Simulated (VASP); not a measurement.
# BaGe2Rh2 (I4/mmm) in VASP: single point with PBEsol

Aim: the single point of BaGe2Rh2 with PBEsol.

Program: VASP 6.6.1. These are calculated values, not measurements. Logs are shortened: lines on timing, memory, paths and dates and some standing lists are left out, and cuts for length are marked.

## (1) The cell of the first run

The structure is tetragonal, space group I4/mmm (No. 139). Conventional cell: a = 4.295 Å, b = 4.295 Å, c = 12.342 Å, α = 90.00°, β = 90.00°, γ = 90.00°. Rh (site symmetry -4m2) has 4 Ge at 2.31 Å and 4 Rh at 3.04 Å within 3.1 Å. Within 4.9 Å of Ba (site symmetry 4/mmm) lie 8 Rh at 3.76 Å and 10 Ge at 3.77 to 3.94 Å and 4 Ba at 4.29 Å. Ge (site symmetry 4mm) has 4 Rh at 2.31 Å within 3.1 Å.

## (2) Single point, PBEsol

The input, POSCAR:

```
BaGe2Rh2
1.0
    0.0000000000      4.2949400000      0.0000000000
    4.2949400000      0.0000000000      0.0000000000
    2.1474700000      2.1474700000     -6.1708900000
Rh Ba Ge
2 1 2
Direct
    0.7500000000      0.2500000000      0.5000000000
    0.2500000000      0.7500000000      0.5000000000
    0.0000000000      0.0000000000      0.0000000000
    0.3190000000      0.3190000000      0.3620000000
    0.6810000000      0.6810000000      0.6380000000
```

The input, INCAR.step1:

```
PREC = Accurate
ENCUT = 410
EDIFF = 1E-6
ISMEAR = 1
SIGMA = 0.1116
LREAL = F
LASPH = T
NELM = 120
ALGO = Normal
ISIF = 2
LWAVE = F
LCHARG = T
LMAXMIX = 4
GGA = PS
NBANDS = 42
GGA_COMPAT = F
NEDOS = 2001
LORBIT = 11
```

The input, KPOINTS.step1:

```
Automatic mesh
0
Gamma
  6 6 6
```

The input, INCAR.step2:

```
PREC = Accurate
ENCUT = 410
EDIFF = 1E-6
ISMEAR = -5
SIGMA = 0.1116
LREAL = F
LASPH = T
NELM = 120
ALGO = Normal
ISIF = 2
LWAVE = F
LCHARG = F
LMAXMIX = 4
GGA = PS
LORBIT = 11
NEDOS = 1001
ICHARG = 11
GGA_COMPAT = F
```

The input, KPOINTS.step2:

```
Automatic mesh
0
Gamma
  9 9 9
```

Potentials or basis: VASP PAW PBE potentials, release 64 (Rh_pv, Ba_sv, Ge_d).

On the command line:

```sh
$ cat potpaw_PBE.64/Rh_pv/POTCAR potpaw_PBE.64/Ba_sv/POTCAR potpaw_PBE.64/Ge_d/POTCAR > POTCAR
$ cp INCAR.step1 INCAR
$ cp KPOINTS.step1 KPOINTS
$ mpirun -np 1 vasp_std > vasp.out
$ cp INCAR.step2 INCAR
$ cp KPOINTS.step2 KPOINTS
$ mpirun -np 1 vasp_std > vasp.out
```

OUTCAR:

```text
PREC = Accurate
   ENCUT = 410
   EDIFF = 1E-6
   ISMEAR = -5
   LREAL = F
   LASPH = T
   NELM = 120
   ISIF = 2
   GGA = PS
   LORBIT = 11
   ICHARG = 11

 ion  position               nearest neighbor table
   1  0.750  0.250  0.500-   4 2.31   5 2.31   4 2.31   5 2.31   2 3.04   2 3.04   2 3.04   2 3.04
                             3 3.76   3 3.76   3 3.76   3 3.76
   2  0.250  0.750  0.500-   4 2.31   5 2.31   4 2.31   5 2.31   1 3.04   1 3.04   1 3.04   1 3.04
                             3 3.76   3 3.76   3 3.76   3 3.76
   3  0.000  0.000  0.000-   1 3.76   2 3.76   1 3.76   2 3.76   1 3.76   2 3.76   1 3.76   2 3.76
                             5 3.77   4 3.77   4 3.77   5 3.77   4 3.77   5 3.77   5 3.77   4 3.77
   4  0.319  0.319  0.362-   1 2.31   2 2.31   2 2.31   1 2.31   3 3.77   3 3.77   3 3.77   3 3.77

   5  0.681  0.681  0.638-   1 2.31   2 2.31   2 2.31   1 2.31   3 3.77   3 3.77   3 3.77   3 3.77

  LATTYP: Found a body centered tetragonal cell.
 ALAT       =     4.2949400000
 C/A-ratio  =     2.8735628437

  Lattice vectors:

 A1 = (  -2.1474700000,   2.1474700000,   6.1708900000)
 A2 = (   2.1474700000,  -2.1474700000,   6.1708900000)
 A3 = (   2.1474700000,   2.1474700000,  -6.1708900000)

Analysis of symmetry for initial positions (statically):
=====================================================================
 Subroutine PRICEL returns:
 Original cell was already a primitive cell.

 Routine SETGRP: Setting up the symmetry group for a
 body centered tetragonal supercell.

 Subroutine GETGRP returns: Found 16 space group operations
 (whereof 16 operations were pure point group operations)
 out of a pool of 16 trial point group operations.

The static configuration has the point symmetry D_4h.

Analysis of symmetry for dynamics (positions and initial velocities):
=====================================================================
 Subroutine PRICEL returns:
 Original cell was already a primitive cell.

 Routine SETGRP: Setting up the symmetry group for a
 body centered tetragonal supercell.

 Subroutine GETGRP returns: Found 16 space group operations
 (whereof 16 operations were pure point group operations)
 out of a pool of 16 trial point group operations.

The dynamic configuration has the point symmetry D_4h.

 Subroutine INISYM returns: Found 16 space group operations
 (whereof 16 operations are pure point group operations),
 and found     1 'primitive' translations

----------------------------------------------------------------------------------------

                                     Primitive cell

  volume of cell :     113.8314

  direct lattice vectors                    reciprocal lattice vectors
     0.000000000  4.294940000  0.000000000     0.000000000  0.232832123  0.081025590
     4.294940000  0.000000000  0.000000000     0.232832123  0.000000000  0.081025590
     2.147470000  2.147470000 -6.170890000     0.000000000  0.000000000 -0.162051179

  length of vectors
     4.294940000  4.294940000  6.877727691     0.246527775  0.246527775  0.162051179

  position of ions in fractional coordinates (direct lattice)
     0.750000000  0.250000000  0.500000000
     0.250000000  0.750000000  0.500000000
     0.000000000  0.000000000  0.000000000
     0.319000000  0.319000000  0.362000000
     0.681000000  0.681000000  0.638000000

  ion indices of the primitive-cell ions
   primitive index   ion index
                 1           1
                 2           2
                 3           3
                 4           4
                 5           5

----------------------------------------------------------------------------------------

 KPOINTS: Automatic mesh

Automatic generation of k-mesh.
 Grid dimensions read from file:
 generate k-points for:    9    9    9

 Generating k-lattice:

  Cartesian coordinates                     Fractional coordinates (reciprocal lattice)
     0.000000000  0.025870236  0.009002843     0.111111111  0.000000000  0.000000000
     0.025870236  0.000000000  0.009002843     0.000000000  0.111111111  0.000000000
     0.000000000  0.000000000 -0.018005687     0.000000000  0.000000000  0.111111111

  Length of vectors
     0.027391975  0.027391975  0.018005687

  Shift w.r.t. Gamma in fractional coordinates (k-lattice)
     0.000000000  0.000000000  0.000000000

 TETIRR: Found   2011 inequivalent tetrahedra from     4374

 Subroutine IBZKPT returns following result:
 ===========================================

 Found     75 irreducible k-points:

 Following reciprocal coordinates:
            Coordinates               Weight
  0.000000  0.000000  0.000000      1.000000
  0.111111  0.000000 -0.000000      8.000000
  0.222222  0.000000 -0.000000      8.000000
  0.333333  0.000000 -0.000000      8.000000
  0.444444  0.000000 -0.000000      8.000000
  0.111111  0.111111 -0.000000      8.000000
[... 16 lines left out ...]
 -0.333333  0.333333  0.000000      4.000000
  0.444444  0.444444 -0.000000      8.000000
 [... further k-points ...]
   k-points           NKPTS =     75   k-points in BZ     NKDIM =     75   number of bands    NBANDS=     40
   number of dos      NEDOS =   1001   number of ions     NIONS =      5
   total plane-waves  NPLWV =  37632
   dimension x,y,z NGX =    28 NGY =   28 NGZ =   48
   dimension x,y,z NGXF=    56 NGYF=   56 NGZF=   96
   ions per type =               2   1   2
   NGX,Y,Z   is equivalent  to a cutoff of  10.84, 10.84, 11.60 a.u.
   NGXF,Y,Z  is equivalent  to a cutoff of  21.68, 21.68, 23.20 a.u.
 SYSTEM =  unknown system
   PREC   = accura    normal or accurate (medium, high low for compatibility)
   ISTART =      0    job   : 0-new  1-cont  2-samecut
   ICHARG =     11    charge: 1-file 2-atom 10-const
   ISPIN  =      1    spin polarized calculation?
   LNONCOLLINEAR =      F non collinear calculations
   LSORBIT =      F    spin-orbit coupling
   LASPH  =      T    aspherical Exc in radial PAW
   ENCUT  =  410.0 eV  30.13 Ry    5.49 a.u.   7.09  7.09 11.36*2*pi/ulx,y,z
   NELM   =    120;   NELMIN=  2; NELMDL=  0     # of ELM steps
   EDIFF  = 0.1E-05   stopping-criterion for ELM
   LREAL  =      F    real-space projection
   EDIFFG = 0.1E-04   stopping-criterion for IOM
   NSW    =      0    number of steps for IOM
   IBRION =     -1    ionic relax: 0-MD 1-quasi-New 2-CG
   NFREE  =      0    steps in history (QN), initial steepest desc. (CG)
   ISIF   =      2    stress and relaxation
   ISYM   =      2    0-nonsym 1-usesym 2-fastsym
   POTIM  = 0.5000    time-step for ionic-motion
   TEBEG  =    0.0;   TEEND  =   0.0 temperature during run
   PSTRESS=    0.0 pullay stress
   NELECT =      68.0000    total number of electrons
   NUPDOWN=      -1.0000    fix difference up-down
   EMIN   =  10.00;   EMAX   =-10.00  energy-range for DOS
   EFERMI =   0.00;   METHOD = LEGACY
   ISMEAR =    -5;   SIGMA  =   0.11  broadening in eV -4-tet -1-fermi 0-gaus
   EFERMI_NEDOS =   21; number of points for ismear=-14 and -15
   IALGO  =     38    algorithm
   IMIX   =      4    mixing-type and parameters
     AMIX     =   0.40;   BMIX     =  1.00
     AMIX_MAG =   1.60;   BMIX_MAG =  1.00
  volume/ion in A,a.u.               =      22.77       153.63
  Fermi-wavevector in a.u.,A,eV,Ry     =   1.378766  2.605489 25.864605  1.900995
  Thomas-Fermi vector in A             =   2.503797
   LORBIT       =     11    0 simple, 1 ext, 2 COOP (PROOUT), +10 PAW based schemes
   GGA     = PS    functional components
   LHFCALC =     F    Hartree Fock is set to
   AEXX    =    0.0000 exact exchange contribution
   IVDW    =     0    specifies the selected vdW correction
   LEPSILON=     F    determine dielectric tensor
   LRPA    =     F    only Hartree local field effects (RPA)
 non-spin polarized calculation
 Fermi weights with tetrahedron method with Bloechl corrections
  energy-cutoff  :      410.00
  volume of cell :      113.83
 maximum number of plane-waves:      2162

 number of electron      67.9999999 magnetization

 Free energy of the ion-electron system (eV)
  ---------------------------------------------------
  ext. energy  EPLUGINS =         0.00000000
  ---------------------------------------------------
  free energy    TOTEN  =       -30.68586786 eV

  energy without entropy =      -30.68586786  energy(sigma->0) =      -30.68586786

 E-fermi :   5.9617     XC(G=0): -10.6549

 val. band max:        5.9543224872   @ k =  -0.1111   0.0000   0.4444
 cond. band min:       5.8808458647   @ k =  -0.1111  -0.1111   0.1111
 fundamental gap:     -0.0734766225
 Fermi energy:         5.9616997786

 k-point     1 :       0.0000    0.0000    0.0000
  band No.  band energies     occupation
      1     -40.8290      2.00000
      2     -40.8290      2.00000
      3     -40.7147      2.00000
      4     -40.7147      2.00000
      5     -40.3513      2.00000
      6     -40.3279      2.00000
[... 32 lines left out ...]
     39      10.0600      0.00000
     40      10.2517      0.00000

 k-point     2 :       0.1111    0.0000   -0.0000
  band No.  band energies     occupation
      1     -40.8261      2.00000
      2     -40.8257      2.00000
      3     -40.7187      2.00000
      4     -40.7182      2.00000
      5     -40.3505      2.00000
      6     -40.3285      2.00000
[... 935 lines left out ...]
     39       9.3492      0.00000
     40      10.1869      0.00000

 k-point    24 :       0.4444    0.4444   -0.0000
  band No.  band energies     occupation
      1     -40.8457      2.00000
      2     -40.8422      2.00000
      3     -40.7099      2.00000
      4     -40.7061      2.00000
      5     -40.3378      2.00000
      6     -40.3370      2.00000
[... 32 lines left out ...]
     39       9.8831      0.00000
     40      10.4428      0.00000

 [... further k-points ...]

------------------------ aborting loop because EDIFF is reached ----------------------------------------

  FORCE on cell =-STRESS in cart. coord.  units (eV):
  Direction    XX          YY          ZZ          XY          YZ          ZX
  --------------------------------------------------------------------------------------
  -------------------------------------------------------------------------------------
  Total        6.1363344      6.1363344     -1.6800213      0.0000000      0.0000000      0.0000000
  in kB       86.3689415     86.3689415    -23.6463086      0.0000000      0.0000000      0.0000000
  external PRESSURE =      49.6971914 kB  Pullay stress =       0.0000000 kB

 VOLUME and BASIS-vectors are now :
 -----------------------------------------------------------------------------
  energy-cutoff  :      410.00
  volume of cell :      113.83
      direct lattice vectors                 reciprocal lattice vectors
     0.000000000  4.294940000  0.000000000     0.000000000  0.232832123  0.081025590
     4.294940000  0.000000000  0.000000000     0.232832123  0.000000000  0.081025590
     2.147470000  2.147470000 -6.170890000     0.000000000  0.000000000 -0.162051179

 POSITION                                       TOTAL-FORCE (eV/Angst)
 -----------------------------------------------------------------------------------
      2.14747      4.29494     -3.08544         0.000000      0.000000      0.000000
      4.29494      2.14747     -3.08544        -0.000000     -0.000000      0.000000
      0.00000      0.00000      0.00000         0.000000      0.000000      0.000000
      2.14747      2.14747     -2.23386         0.000000      0.000000      3.123864
      4.29494      4.29494     -3.93703        -0.000000     -0.000000     -3.123864
 -----------------------------------------------------------------------------------
    total drift:                               -0.000000     -0.000000      0.000000

  FREE ENERGIE OF THE ION-ELECTRON SYSTEM (eV)
  ---------------------------------------------------
  free  energy   TOTEN  =       -30.6858678553 eV

  energy  without entropy=      -30.6858678553  energy(sigma->0) =      -30.68586786

 total charge

# of ion       s       p       d       tot
------------------------------------------
    1        0.388   6.293   7.410  14.091
    2        0.388   6.293   7.410  14.091
    3        2.001   5.579   0.291   7.871
    4        1.153   1.311  10.130  12.595
    5        1.153   1.311  10.130  12.595
--------------------------------------------------
tot          5.083  20.787  35.371  61.242
```

Run time: 4.2 min. Hardware: 1 thread of Intel Xeon 8481C, shared host; peak memory 0.34 GiB.

Results:

```
Valence electrons inside the program's atomic spheres : Rh 14.09; Ba 7.87; Ge 12.60
```

Levels at points of the mesh, in eV from the Fermi level:
| k point | band 32 | band 33 | band 34 | band 35 | band 36 | band 37 |
| --- | --- | --- | --- | --- | --- | --- |
| (0.00, 0.00, 0.00) | -0.99 | -0.99 | -0.80 | -0.56 | 0.63 | 2.85 |

Caveat: the PAW data sets were made with another functional, which shifts forces and pressure a little; spin-orbit coupling is left out, which moves the levels of the heavy elements.
